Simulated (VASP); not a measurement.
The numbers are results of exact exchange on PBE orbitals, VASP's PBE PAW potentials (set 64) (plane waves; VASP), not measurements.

A VASP calculation is set up with these files.

### KPOINTS
```
Automatic
0
gamma
 4 4 4
```

INCAR:
```
! general
SYSTEM   = LiH
PREC     = Normal
ENCUT    = 500   ! plane-wave cut-off (eV)
LREAL    = F
LASPH    = T   ! aspherical one-centre terms
ISYM     = 3

! electronic loop
EDIFF    = 1E-8   ! SCF stop (eV)
NELM     = 1
ALGO     = Eigenval

! smearing
ISMEAR   = 0   ! Gaussian
SIGMA    = 0.01   ! width (eV)

! functional
GGA      = PE   ! PBE
AGGAC    = 0.0
ALDAC    = 0.0
LHFCALC  = T
AEXX     = 1.0
PRECFOCK = Normal

! output
LWAVE    = F
LCHARG   = F
```

**POSCAR**
```
LiH
1
    0.0000000000     2.0930110000     2.0930110000
    2.0930110000     0.0000000000     2.0930110000
    2.0930110000     2.0930110000     0.0000000000
Li H
1 1
Direct
  0.0000000000   0.0000000000   0.0000000000
  0.5000000000   0.5000000000   0.5000000000
```

POTCAR, in this order: Li_sv_GW H_GW (PBE.64 set). Program: vasp_std. Read from the step before: WAVECAR.

Output of the run:

OSZICAR:
```
       N       E                     dE             d eps       ncg     rms          rms(c)
EIG:   1    -0.112986143047E+02   -0.11299E+02    0.00000E+00     0   0.000E+00
   1 F= -.11298614E+02 E0= -.11298614E+02  d E =-.422303E-16
```

### OUTCAR
```
------------------------ aborting loop because EDIFF is reached ----------------------------------------
  volume of cell :       18.34
      direct lattice vectors                 reciprocal lattice vectors
     0.000000000  2.093011000  2.093011000    -0.238890288  0.238890288  0.238890288
     2.093011000  0.000000000  2.093011000     0.238890288 -0.238890288  0.238890288
     2.093011000  2.093011000  0.000000000     0.238890288  0.238890288 -0.238890288
  FREE ENERGIE OF THE ION-ELECTRON SYSTEM (eV)
  ---------------------------------------------------
  free  energy   TOTEN  =       -11.2986143047 eV

  energy  without entropy=      -11.2986143047  energy(sigma->0) =      -11.29861430

  exchange ACFDT corr.  =        -0.00000000  see jH, gK, PRB 81, 115126
```
(Selected blocks of OUTCAR.)

The energy is the exact-exchange (Hartree–Fock) energy on fixed PBE orbitals; it holds no correlation energy.

The compound is LiH in the rock salt structure. This cell is one point of a volume scan, at 1.08 of the reference volume. The k-mesh is coarse (spacing up to 0.65 per Å, 2π included), so the numbers may not be converged in it.
